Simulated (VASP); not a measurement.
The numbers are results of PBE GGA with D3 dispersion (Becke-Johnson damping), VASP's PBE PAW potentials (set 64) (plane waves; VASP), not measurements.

A VASP calculation is set up with these files.

KPOINTS:
```
Automatic mesh
0
Gamma
9 9 9
0 0 0
```

### POSCAR
```
Yb
1.0
  0.0000000000   2.5882715294   2.5882715294
  2.5882715294   0.0000000000   2.5882715294
  2.5882715294   2.5882715294   0.0000000000
Yb
1
direct
  0.0000000000   0.0000000000   0.0000000000
```

**INCAR**
```
ALGO = Normal
EDIFF = 1E-7
ENCUT = 520
GGA = PE
ISIF = 2
ISMEAR = 0
IVDW = 12
LASPH = .True.
LCHARG = .False.
LMAXMIX = 6
LREAL = .False.
LWAVE = .False.
NELM = 100
PREC = Accurate
SIGMA = 0.05
SYSTEM = Yb
```

POTCAR, in this order: Yb_2 (PBE.64 set). Program: vasp_std.

Output of the run:

OSZICAR:
```
       N       E                     dE             d eps       ncg     rms          rms(c)
DAV:   1     0.319415241506E+01    0.31942E+01   -0.45022E+03   576   0.884E+02
DAV:   2    -0.137998499991E+01   -0.45741E+01   -0.45233E+01   680   0.523E+01
DAV:   3    -0.140379160774E+01   -0.23807E-01   -0.23806E-01   720   0.451E+00
DAV:   4    -0.140385133560E+01   -0.59728E-04   -0.59728E-04   808   0.191E-01
DAV:   5    -0.140385147653E+01   -0.14093E-06   -0.14064E-06   752   0.588E-03    0.904E+00
DAV:   6    -0.141316566803E+01   -0.93142E-02   -0.10175E-03   688   0.290E-01    0.541E+00
DAV:   7    -0.141889439856E+01   -0.57287E-02   -0.21535E-03   672   0.443E-01    0.415E-02
DAV:   8    -0.141888824420E+01    0.61544E-05   -0.31976E-05   624   0.576E-02    0.178E-02
DAV:   9    -0.141888819991E+01    0.44288E-07   -0.63682E-06   752   0.246E-02    0.279E-03
DAV:  10    -0.141888767238E+01    0.52753E-06   -0.13203E-06   600   0.931E-03    0.312E-03
DAV:  11    -0.141888774143E+01   -0.69049E-07   -0.94028E-08   456   0.270E-03
   1 F= -.17360886E+01 E0= -.17360751E+01  d E =-.269646E-04
```

OUTCAR:
```
------------------------ aborting loop because EDIFF is reached ----------------------------------------
 Edisp (eV)   -0.31720
  FORCE on cell =-STRESS in cart. coord.  units (eV):
  Direction    XX          YY          ZZ          XY          YZ          ZX
  --------------------------------------------------------------------------------------
  Total       0.32591     0.32591     0.32591     0.00000     0.00000    -0.00000
  in kB      15.05752    15.05752    15.05752     0.00000     0.00000    -0.00000
  external pressure =       15.06 kB  Pullay stress =        0.00 kB
  volume of cell :       34.68
      direct lattice vectors                 reciprocal lattice vectors
     0.000000000  2.588271529  2.588271529    -0.193179114  0.193179114  0.193179114
     2.588271529  0.000000000  2.588271529     0.193179114 -0.193179114  0.193179114
     2.588271529  2.588271529  0.000000000     0.193179114  0.193179114 -0.193179114
 POSITION                                       TOTAL-FORCE (eV/Angst)
 -----------------------------------------------------------------------------------
      0.00000      0.00000      0.00000         0.000000      0.000000      0.000000
 -----------------------------------------------------------------------------------
    total drift:                               -0.000000     -0.000000     -0.000000
  FREE ENERGIE OF THE ION-ELECTRON SYSTEM (eV)
  ---------------------------------------------------
  free  energy   TOTEN  =        -1.7360885969 eV

  energy  without entropy=       -1.7360616323  energy(sigma->0) =       -1.73607511
```
(Selected blocks of OUTCAR.)

**OUTCAR**
```
 val. band max:        1.7872476762   @ k =  -0.3333   0.3333   0.1111

 cond. band min:       2.0091971500   @ k =  -0.3333   0.3333   0.1111


 Fermi energy:         1.8982217919

 k-point     1 :       0.0000    0.0000    0.0000
  band No.  band energies     occupation
      1     -20.8942      2.00000
      2     -20.8942      2.00000
      3     -20.8942      2.00000
      4      -3.3103      2.00000
      5       5.1196      0.00000
      6       5.1196      0.00000
      7       5.1196      0.00000
      8       7.4393      0.00000

 k-point     2 :       0.1111    0.0000    0.0000
  band No.  band energies     occupation
      1     -20.9467      2.00000
      2     -20.9009      2.00000
      3     -20.9009      2.00000
      4      -3.0085      2.00000
      5       4.6721      0.00000
      6       5.2560      0.00000
      7       5.2560      0.00000
      8       7.2375      0.00000

 k-point     3 :       0.2222    0.0000    0.0000
  band No.  band energies     occupation
      1     -21.0767      2.00000
      2     -20.9179      2.00000
      3     -20.9179      2.00000
      4      -2.1715      2.00000
      5       3.8020      0.00000
      6       5.3791      0.00000
      7       5.3791      0.00000
      8       7.1959      0.00000

 k-point     4 :       0.3333    0.0000    0.0000
  band No.  band energies     occupation
      1     -21.2196      2.00000
      2     -20.9371      2.00000
      3     -20.9371      2.00000
      4      -1.0222      2.00000
      5       3.0061      0.00000
      6       5.1287      0.00000
      7       5.1287      0.00000
      8       7.9668      0.00000

 k-point     5 :       0.4444    0.0000    0.0000
  band No.  band energies     occupation
      1     -21.3103      2.00000
      2     -20.9496      2.00000
      3     -20.9496      2.00000
      4      -0.0372      2.00000
      5       2.4653      0.00000
      6       4.8882      0.00000
      7       4.8882      0.00000
...
```

The 4f electrons are frozen in the core as the full, non-magnetic shell of divalent Yb, so 4f levels are missing from the bands. The band edges are read only at the points of the 9 9 9 mesh, without spin-orbit coupling, so the space between them doesn't show a true gap: bands can meet between these points. At ambient pressure fcc Yb is a metal.

The compound is Yb in the fcc structure. This cell is one point of a volume scan, at 0.94 of the reference volume.
